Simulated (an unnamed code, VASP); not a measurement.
# TiSeS in two plane-wave programs, part 2 of 3

Wanted: the spread between two codes on one cell, functional and k mesh. The cell is taken from a series of runs on this material, whose earlier steps may have relaxed, scaled, displaced or heated it; both programs get it as it stands.

VASP 6.6.1 and the unnamed code.

So far: The starting structure; the unnamed code: zone-centre phonons, PBEsol, pair 1.

## 3. VASP: zone-centre phonons, PBEsol, pair 1

Level of this step: PBEsol, no spin polarisation; plane waves and PAW (Ti_sv, S, Se) (VASP).

The same cell, functional, mesh and smearing now go to VASP, with its own data sets.

Lines of VASP's logs that name or quote its potential files are left out.

INCAR

```
SYSTEM = TiSeS
PREC = Accurate
ENCUT = 500
EDIFF = 1E-08
NELM = 120
ISMEAR = 1
SIGMA = 0.2
LREAL = .FALSE.
ALGO = Normal
GGA = PS
NBANDS = 18
LASPH = .TRUE.
LORBIT = 11
LWAVE = .FALSE.
LCHARG = .FALSE.
ISIF = 2
IBRION = 8
GGA_COMPAT = .FALSE.
NELMDL = -8
KPAR = 2
```

POSCAR

```
TiSeS
1.0
    3.4099453813      0.0000000000      0.0000000000
   -1.7049726907      3.1007542918      0.0000000000
    0.0000000000      0.0000000000     30.0000000000
Ti S Se
1 1 1
Direct
    0.0009269701      0.0018539402      0.3354537670
    0.3300072516      0.6600145031      0.3788124411
    0.6690657782      0.3381315565      0.2824004585
```

KPOINTS

```
Automatic mesh
0
Gamma
15 15 1
0 0 0
```

PAW data sets: Ti_sv, S and Se (PBE family, release 64).

The run is started by

```bash
> mpirun -np 2 vasp_std
```

Numbers of over 12 decimals in the logs are rounded to 6 here.

Output:

```text
[banner, memory and clock lines left out]
running    2 mpi-ranks, on    1 nodes
 distrk:  each k-point on    1 cores,    2 groups
 distr:  one band on    1 cores,    1 groups

 POSCAR found type information on POSCAR TiS Se
 POSCAR found :  3 types and       3 ions
|                                                                             |
|               ----> ADVICE to this user running VASP <----                  |
|                                                                             |
|     You enforced a specific xc type in the INCAR file but a different       |
|     [... a line on the potential file left out ...]
|     I HOPE YOU KNOW WHAT YOU ARE DOING!                                     |
|                                                                             |

 LDA part: xc-table for (Slater+PW92), standard interpolation
 POSCAR, INCAR and KPOINTS ok, starting setup
 FFT: planning ... GRIDC
 FFT: planning ... GRID_SOFT
 FFT: planning ... GRID
 WAVECAR not read
 entering main loop
       N       E                     dE             d eps       ncg     rms          rms(c)
DAV:   1     0.169342523984E+03    0.16934E+03   -0.10339E+04  2816   0.965E+02
DAV:   2     0.306220491989E+01   -0.16628E+03   -0.16200E+03  3032   0.236E+02
DAV:   3    -0.225075997719E+02   -0.25570E+02   -0.25420E+02  4036   0.854E+01
DAV:   4    -0.236304678591E+02   -0.11229E+01   -0.11203E+01  3190   0.177E+01
DAV:   5    -0.237206298056E+02   -0.90162E-01   -0.90144E-01  3602   0.401E+00
DAV:   6    -0.237215781354E+02   -0.94833E-03   -0.94827E-03  3342   0.522E-01
DAV:   7    -0.237216160202E+02   -0.37885E-04   -0.37885E-04  3586   0.839E-02
DAV:   8    -0.237216163167E+02   -0.29650E-06   -0.29581E-06  3320   0.908E-03    0.136E+01
DAV:   9    -0.214629253035E+02    0.22587E+01   -0.32149E+01  2932   0.457E+01    0.107E+01
DAV:  10    -0.207077062173E+02    0.75522E+00   -0.22876E+01  3184   0.342E+01    0.590E+00
DAV:  11    -0.202662644820E+02    0.44144E+00   -0.44466E+00  2494   0.167E+01    0.241E+00
DAV:  12    -0.202056633840E+02    0.60601E-01   -0.32123E-01  2616   0.455E+00    0.846E-01
DAV:  13    -0.201999135318E+02    0.57499E-02   -0.25645E-02  2920   0.115E+00    0.453E-01
DAV:  14    -0.201997329633E+02    0.18057E-03   -0.51090E-03  2766   0.483E-01    0.325E-01
[...]
DAV:  27    -0.201985806691E+02   -0.33137E-05   -0.86050E-08  2914   0.106E-03    0.476E-04
DAV:  28    -0.201985827572E+02   -0.20881E-05   -0.10732E-07  2666   0.198E-03    0.642E-04
DAV:  29    -0.201985838476E+02   -0.10903E-05   -0.39128E-08  2508   0.119E-03    0.117E-04
DAV:  30    -0.201985840397E+02   -0.19210E-06   -0.16485E-09  2118   0.231E-04    0.114E-04
DAV:  31    -0.201985841935E+02   -0.15382E-06   -0.58476E-10  1886   0.223E-04    0.649E-05
DAV:  32    -0.201985842203E+02   -0.26803E-07    0.28879E-10  1726   0.820E-05    0.408E-05
DAV:  33    -0.201985842368E+02   -0.16488E-07    0.41131E-10  1434   0.505E-05    0.273E-05
DAV:  34    -0.201985842436E+02   -0.68530E-08    0.37213E-10  1592   0.507E-05
   1 F= -.20198584E+02 E0= -.20199687E+02  d E =0.330882E-02
 Linear response reoptimize wavefunctions to high precision
DAV:   1    -0.201985842449E+02   -0.12192E-08    0.46321E-10  1640   0.227E-05
DAV:   2    -0.201985842448E+02    0.54570E-10    0.47696E-10  1530   0.864E-06
 Linear response DOF=           9
 Linear response progress:
  Degree of freedom:   1/  9
       N       E                     dE             d eps       ncg     rms          rms(c)
RMM:   1    -0.708178609959E+00   -0.70818E+00    0.13486E+01  4071   0.135E+02
RMM:   2    -0.681720895197E+00    0.26458E-01   -0.33553E-01  7162   0.473E+00    0.237E-01
RMM:   3    -0.678962600179E+00    0.27583E-02   -0.23848E-02  8206   0.104E+00    0.122E-01
[...]
RMM:   9    -0.100294626367E+00   -0.80324E-06    0.81806E-06 10667   0.313E-03    0.409E-04
RMM:  10    -0.100295728538E+00   -0.11022E-05   -0.65776E-06 10887   0.168E-03    0.137E-04
RMM:  11    -0.100294889901E+00    0.83864E-06    0.16949E-06 10770   0.933E-04    0.719E-05
RMM:  12    -0.100295001680E+00   -0.11178E-06   -0.50023E-06 11007   0.518E-04    0.588E-05
RMM:  13    -0.100294940812E+00    0.60868E-07    0.19538E-07 10958   0.299E-04    0.402E-05
RMM:  14    -0.100295069700E+00   -0.12889E-06   -0.14623E-06 10656   0.189E-04    0.135E-05
RMM:  15    -0.100295049117E+00    0.20583E-07    0.61547E-09 10864   0.117E-04    0.140E-05
RMM:  16    -0.100295091604E+00   -0.42487E-07   -0.31088E-07 10925   0.747E-05    0.706E-06
RMM:  17    -0.100295099056E+00   -0.74517E-08    0.50759E-08 11078   0.495E-05    0.686E-06
 first order change of Fermi-energy  -0.18251E-02
 force on displaced ion       2 direction 1 :  -4.781   0.011   0.001
 Linear response progress:
  Degree of freedom:   5/  9
       N       E                     dE             d eps       ncg     rms          rms(c)
RMM:   1    -0.119209598516E+00   -0.11921E+00   -0.17226E-01  5708   0.202E+00
RMM:   2    -0.100859605160E+00    0.18350E-01   -0.11997E-02  4563   0.636E-01    0.121E-01
RMM:   3    -0.101414100444E+00   -0.55450E-03   -0.14128E-03  4852   0.213E-01    0.563E-02
RMM:   4    -0.101848074395E+00   -0.43397E-03   -0.58360E-04  5067   0.118E-01    0.354E-02
[...]
RMM:   6    -0.146251667909E+00   -0.34088E-04   -0.94249E-05  5249   0.546E-02    0.158E-02
RMM:   7    -0.146216147323E+00    0.35521E-04   -0.23807E-05  5780   0.259E-02    0.739E-03
RMM:   8    -0.146203621956E+00    0.12525E-04   -0.61003E-06  5445   0.131E-02    0.200E-03
RMM:   9    -0.146212424158E+00   -0.88022E-05   -0.81879E-06  5996   0.621E-03    0.191E-03
RMM:  10    -0.146209906017E+00    0.25181E-05    0.77639E-06  5829   0.352E-03    0.519E-04
RMM:  11    -0.146207942220E+00    0.19638E-05   -0.19535E-06  5833   0.190E-03    0.325E-04
RMM:  12    -0.146207097518E+00    0.84470E-06   -0.13545E-06  5931   0.104E-03    0.139E-04
RMM:  13    -0.146206417427E+00    0.68009E-06   -0.20392E-06  5381   0.763E-04    0.209E-04
RMM:  14    -0.146206133514E+00    0.28391E-06   -0.21001E-09  5569   0.520E-04    0.510E-05
RMM:  15    -0.146205689016E+00    0.44450E-06    0.43492E-07  5916   0.292E-04    0.282E-05
RMM:  16    -0.146205621476E+00    0.67540E-07   -0.91844E-08  6011   0.176E-04    0.334E-05
RMM:  17    -0.146205578241E+00    0.43235E-07    0.26004E-07  5978   0.106E-04    0.197E-05
RMM:  18    -0.146205570212E+00    0.80290E-08   -0.90726E-08  5482   0.926E-05    0.122E-05
 first order change of Fermi-energy  -0.12564E+01
 force on displaced ion       2 direction 3 :  -0.000   0.457  -8.620
 Linear response progress:
  Degree of freedom:   7/  9
       N       E                     dE             d eps       ncg     rms          rms(c)
RMM:   1    -0.793692330516E-01   -0.79369E-01   -0.19866E-02  9967   0.137E+00
RMM:   2    -0.739320212944E-01    0.54372E-02   -0.51579E-03  7855   0.368E-01    0.715E-02
RMM:   3    -0.742602492868E-01   -0.32823E-03   -0.13766E-03  9293   0.135E-01    0.424E-02
RMM:   4    -0.746545420897E-01   -0.39429E-03   -0.29082E-04  9156   0.773E-02    0.817E-03
RMM:   5    -0.746381693382E-01    0.16373E-04   -0.89833E-05  9805   0.359E-02    0.650E-03
RMM:   6    -0.746360324903E-01    0.21368E-05   -0.17271E-05  9479   0.181E-02    0.370E-03
RMM:   7    -0.746389814347E-01   -0.29489E-05   -0.33730E-06  9968   0.895E-03    0.170E-03
RMM:   8    -0.746417503263E-01   -0.27689E-05   -0.16718E-06 10367   0.450E-03    0.567E-04
RMM:   9    -0.746432823881E-01   -0.15321E-05    0.17371E-06 10755   0.210E-03    0.271E-04
RMM:  10    -0.746443207217E-01   -0.10383E-05   -0.22417E-07 10797   0.106E-03    0.905E-05
RMM:  11    -0.746444297432E-01   -0.10902E-06    0.10299E-06 10834   0.569E-04    0.190E-05
RMM:  12    -0.746443437939E-01    0.85949E-07   -0.42139E-07 11023   0.305E-04    0.233E-05
RMM:  13    -0.746443916988E-01   -0.47905E-07    0.12564E-07 10833   0.173E-04    0.757E-06
RMM:  14    -0.746443628100E-01    0.28889E-07   -0.17680E-07 11050   0.100E-04    0.771E-06
RMM:  15    -0.746443840932E-01   -0.21283E-07    0.48734E-08 10996   0.615E-05    0.302E-06
RMM:  16    -0.746443906886E-01   -0.65953E-08   -0.68433E-08 11142   0.399E-05    0.232E-06
 first order change of Fermi-energy  -0.20409E-02
 force on displaced ion       3 direction 1 :  -2.925  -0.006   0.004
 Linear response progress:
  Degree of freedom:   8/  9
       N       E                     dE             d eps       ncg     rms          rms(c)
RMM:   1    -0.812667678783E-01   -0.81267E-01   -0.19132E-02  5677   0.137E+00
RMM:   2    -0.755284323610E-01    0.57383E-02   -0.52089E-03  4489   0.373E-01    0.730E-02
RMM:   3    -0.758658503237E-01   -0.33742E-03   -0.12954E-03  5192   0.135E-01    0.442E-02
RMM:   4    -0.762233515336E-01   -0.35750E-03   -0.30217E-04  4824   0.920E-02    0.319E-02
RMM:   5    -0.762705758831E-01   -0.47224E-04   -0.86951E-05  5012   0.577E-02    0.713E-03
RMM:   6    -0.762473543873E-01    0.23221E-04   -0.29591E-05  5862   0.249E-02    0.334E-03
RMM:   7    -0.762483329401E-01   -0.97855E-06   -0.52109E-06  5919   0.102E-02    0.932E-04
RMM:   8    -0.762526658231E-01   -0.43329E-05   -0.31511E-06  6205   0.454E-03    0.562E-04
RMM:   9    -0.762545425778E-01   -0.18768E-05   -0.33313E-08  6102   0.221E-03    0.244E-04
RMM:  10    -0.762553649454E-01   -0.82237E-06    0.10888E-06  6192   0.120E-03    0.684E-05
RMM:  11    -0.762549849475E-01    0.38000E-06    0.20567E-08  6182   0.658E-04    0.486E-05
RMM:  12    -0.762551324216E-01   -0.14747E-06   -0.47217E-07  6292   0.374E-04    0.211E-05
RMM:  13    -0.762551284492E-01    0.39724E-08   -0.59325E-08  6266   0.214E-04    0.136E-05
 first order change of Fermi-energy  -0.75118E-01
 force on displaced ion       3 direction 2 :   0.000  -2.879   0.447
 Linear response progress:
  Degree of freedom:   9/  9
       N       E                     dE             d eps       ncg     rms          rms(c)
RMM:   1    -0.129894525639E+00   -0.12989E+00   -0.58623E-03  5728   0.151E+00
RMM:   2    -0.123101501788E+00    0.67930E-02   -0.50528E-03  4603   0.380E-01    0.108E-01
RMM:   3    -0.123297567772E+00   -0.19607E-03   -0.90593E-04  4929   0.152E-01    0.836E-02
RMM:   4    -0.123436090031E+00   -0.13852E-03   -0.39947E-04  4871   0.136E-01    0.586E-02
RMM:   5    -0.123500791031E+00   -0.64701E-04   -0.12771E-04  4825   0.694E-02    0.150E-02
RMM:   6    -0.123480965500E+00    0.19826E-04   -0.48780E-05  5796   0.351E-02    0.766E-03
RMM:   7    -0.123478645304E+00    0.23202E-05   -0.11599E-05  5983   0.161E-02    0.461E-03
RMM:   8    -0.123477252108E+00    0.13932E-05   -0.80560E-06  5935   0.813E-03    0.257E-03
RMM:   9    -0.123481546871E+00   -0.42948E-05   -0.92598E-06  5832   0.484E-03    0.867E-04
RMM:  10    -0.123482272906E+00   -0.72604E-06    0.39410E-06  5884   0.252E-03    0.195E-04
RMM:  11    -0.123482272041E+00    0.86520E-09   -0.42825E-07  6102   0.129E-03    0.803E-05
RMM:  12    -0.123482108004E+00    0.16404E-06   -0.92096E-07  5987   0.641E-04    0.453E-05
RMM:  13    -0.123482294821E+00   -0.18682E-06   -0.83635E-07  5991   0.371E-04    0.370E-05
RMM:  14    -0.123482447185E+00   -0.15236E-06   -0.14627E-07  5797   0.237E-04    0.268E-05
RMM:  15    -0.123482635011E+00   -0.18783E-06   -0.16295E-07  5562   0.174E-04    0.334E-05
RMM:  16    -0.123482710685E+00   -0.75674E-07   -0.12819E-07  5967   0.114E-04    0.114E-05
RMM:  17    -0.123482726985E+00   -0.16300E-07   -0.10360E-07  5966   0.719E-05    0.630E-06
RMM:  18    -0.123482742382E+00   -0.15398E-07    0.19079E-08  5872   0.511E-05    0.329E-06
RMM:  19    -0.123482744675E+00   -0.22931E-08   -0.71832E-08  5960   0.379E-05    0.580E-06
 first order change of Fermi-energy  -0.27836E+00
 force on displaced ion       3 direction 3 :  -0.000   0.431  -8.972
 Linear response finished
```

Parts of OUTCAR (step 3):

```text
ion  position               nearest neighbor table
   1  0.001  0.002  0.335-   2 2.39   2 2.39   2 2.42   3 2.55   3 2.55   3 2.60
   2  0.330  0.660  0.379-   1 2.39   1 2.39   1 2.42
   3  0.669  0.338  0.282-   1 2.55   1 2.55   1 2.60

  LATTYP: Found a base centered orthorhombic cell.
 ALAT       =     3.4099453813
 B/A-ratio  =     1.8186533478
 C/A-ratio  =     8.7977948751

 Subroutine GETGRP returns: Found  2 space group operations
 (whereof  2 operations were pure point group operations)

The static configuration has the point symmetry C_1h.

 Found     64 irreducible k-points:

   k-points           NKPTS =     64   k-points in BZ     NKDIM =     64   number of bands    NBANDS=     18

   dimension x,y,z NGX =    28 NGY =   28 NGZ =  224
   dimension x,y,z NGXF=    56 NGYF=   56 NGZF=  448

   ENCUT  =  500.0 eV  36.75 Ry    6.06 a.u.   6.22  6.45 54.70*2*pi/ulx,y,z

   NELECT =      24.0000    total number of electrons

 k-points in reciprocal lattice and weights: Automatic mesh
   0.00000000  0.00000000  0.00000000       0.004
   0.06666667  0.00000000  0.00000000       0.018
   0.13333333  0.00000000  0.00000000       0.018
   0.20000000 -0.00000000  0.00000000       0.018
   0.26666667  0.00000000  0.00000000       0.018
   0.33333333  0.00000000  0.00000000       0.018
   0.40000000 -0.00000000  0.00000000       0.018
   0.46666667 -0.00000000  0.00000000       0.018
   0.00000000  0.06666667  0.00000000       0.009
[...]
0.00000000  0.46666667  0.00000000       0.009
   0.06666667  0.46666667  0.00000000       0.009

 average (electrostatic) potential at core
       1 -84.9942       2 -94.8116       3 -61.1462

  Total       -0.4074256     -2.0553583      0.0443330      0.0000000     -0.0057671      0.0000000
  in kB       -2.0578932    -10.3815475      0.2239243      0.0000000     -0.0291297      0.0000000
  external PRESSURE =      -4.0718388 kB  Pullay stress =       0.0000000 kB

  energy-cutoff  :      500.00
  volume of cell :      317.20
      direct lattice vectors                 reciprocal lattice vectors
     3.409945381  0.000000000  0.000000000     0.293259829  0.161251087  0.000000000
    -1.704972691  3.100754292  0.000000000     0.000000000  0.322502174  0.000000000
     0.000000000  0.000000000 30.000000000     0.000000000  0.000000000  0.033333333

 POSITION                                       TOTAL-FORCE (eV/Angst)
 -----------------------------------------------------------------------------------
     -0.00000      0.00575     10.06361         0.000000     -0.001248      0.005315
      0.00000      2.04654     11.36437         0.000000     -0.001272      0.019451
      1.70497      1.04846      8.47201        -0.000000      0.002520     -0.024765
 -----------------------------------------------------------------------------------
    total drift:                               -0.000000      0.000170     -0.000022

 Eigenvectors and eigenvalues of the dynamical matrix
 ----------------------------------------------------

   1 f  =   10.490760 THz    65.915392 2PiTHz  349.934103 cm-1    43.386280 meV
             X         Y         Z           dx          dy          dz
     -0.000000  0.005749 10.063613     0.000000   -0.076250    0.738255
      0.000000  2.046543 11.364373    -0.000000    0.076971   -0.645287
      1.704973  1.048463  8.472014     0.000000    0.010136   -0.163535

   2 f  =    7.229876 THz    45.426652 2PiTHz  241.162711 cm-1    29.900352 meV
             X         Y         Z           dx          dy          dz
     -0.000000  0.005749 10.063613     0.000000    0.008002   -0.385252
      0.000000  2.046543 11.364373    -0.000000    0.077408   -0.607670
      1.704973  1.048463  8.472014     0.000000   -0.055658    0.687869

   3 f  =    6.861275 THz    43.110665 2PiTHz  228.867515 cm-1    28.375943 meV
             X         Y         Z           dx          dy          dz
     -0.000000  0.005749 10.063613     0.000000   -0.452344   -0.045090
      0.000000  2.046543 11.364373    -0.000000    0.861136    0.110426
      1.704973  1.048463  8.472014     0.000000   -0.195868   -0.035195

   4 f  =    6.831482 THz    42.923465 2PiTHz  227.873696 cm-1    28.252725 meV
             X         Y         Z           dx          dy          dz
     -0.000000  0.005749 10.063613     0.410818    0.000000    0.000000
      0.000000  2.046543 11.364373    -0.879316   -0.000000   -0.000000
      1.704973  1.048463  8.472014     0.240898    0.000000    0.000000

   5 f  =    3.866045 THz    24.291075 2PiTHz  128.957368 cm-1    15.988669 meV
             X         Y         Z           dx          dy          dz
     -0.000000  0.005749 10.063613    -0.000000    0.697169    0.055220
      0.000000  2.046543 11.364373    -0.000000    0.211195    0.007758
      1.704973  1.048463  8.472014     0.000000   -0.681044   -0.049202

   6 f  =    3.776659 THz    23.729450 2PiTHz  125.975791 cm-1    15.619000 meV
             X         Y         Z           dx          dy          dz
     -0.000000  0.005749 10.063613     0.728177    0.000000    0.000000
      0.000000  2.046543 11.364373     0.157458    0.000000    0.000000
      1.704973  1.048463  8.472014    -0.667057   -0.000000   -0.000000

   7 f/i=    0.002323 THz     0.014599 2PiTHz    0.077502 cm-1     0.009609 meV
             X         Y         Z           dx          dy          dz
     -0.000000  0.005749 10.063613     0.548623    0.000000   -0.000000
      0.000000  2.046543 11.364373     0.449455    0.000000   -0.000000
      1.704973  1.048463  8.472014     0.704984    0.000000   -0.000000

   8 f/i=    0.003541 THz     0.022249 2PiTHz    0.118116 cm-1     0.014644 meV
             X         Y         Z           dx          dy          dz
     -0.000000  0.005749 10.063613     0.000000   -0.173169    0.520961
      0.000000  2.046543 11.364373     0.000000   -0.141653    0.426639
      1.704973  1.048463  8.472014     0.000000   -0.222402    0.668628

   9 f/i=    0.010833 THz     0.068064 2PiTHz    0.361343 cm-1     0.044801 meV
             X         Y         Z           dx          dy          dz
     -0.000000  0.005749 10.063613     0.000000   -0.522948   -0.173430
      0.000000  2.046543 11.364373     0.000000   -0.426450   -0.141662
      1.704973  1.048463  8.472014     0.000000   -0.667197   -0.222191

 ELASTIC MODULI CONTR FROM IONIC RELAXATION (kBar)
 Direction    XX          YY          ZZ          XY          YZ          ZX
 --------------------------------------------------------------------------------
 XX         -84.9464    -60.2068   -129.1415      0.0000     42.7971     -0.0000
 YY         -60.2068    -71.2288   -119.2678      0.0000    -23.2092      0.0000
 ZZ        -129.1415   -119.2678   -231.9864      0.0000      9.0074     -0.0000
 XY           0.0000      0.0000      0.0000    -17.2658      0.0000     40.7146
 YZ          42.7971    -23.2092      9.0074      0.0000   -131.2934      0.0000
 ZX          -0.0000      0.0000     -0.0000     40.7146      0.0000   -110.1520
 --------------------------------------------------------------------------------
```

## 4. Comparison

Known differences besides the potentials themselves: the unnamed code cuts the interaction across the vacuum, VASP repeats the sheet without a dipole correction; the data sets hold 34 valence electrons in the unnamed code (on its PAW soft_1 files) and 24 in VASP; the cutoff is 420 eV in the unnamed code and 500 eV in VASP; the unnamed code makes its cores anew for this functional, VASP keeps those of its PBE data sets. Total energies have different zeros and are not compared.

The two programs side by side:

| quantity | unnamed code | VASP | difference |
| --- | --- | --- | --- |
| optical mode 1 (cm⁻¹) | 124.7 | 126.0 | -1.00 % |
| optical mode 2 (cm⁻¹) | 128.1 | 129.0 | -0.65 % |
| optical mode 3 (cm⁻¹) | 227.3 | 227.9 | -0.26 % |
| optical mode 4 (cm⁻¹) | 228.3 | 228.9 | -0.24 % |
| optical mode 5 (cm⁻¹) | 240.8 | 241.2 | -0.15 % |
| optical mode 6 (cm⁻¹) | 349.8 | 349.9 | -0.03 % |

Modes are paired by rising frequency, not by their patterns, so a pair may set unlike modes beside each other; they are those without the splitting of longitudinal modes. Where the cell holds vacuum, a pressure given here is an average over it and none of the material.

[end of part 2 of 3]

[Lines on the potential files, build, host, timing and source positions are cut from VASP's logs without a mark.]

[Logs are printed without paths, hosts, clocks, repeated set-up lines and the standing remarks that a program may print on its own settings, such as how far it seeks lower states.]

[Hosts, paths, dates, database ids (printed as entryN), source tags and the programs' standing remarks are cut or masked in the printed files.]

[VASP runs that did not converge can be left out without a line of their own.]
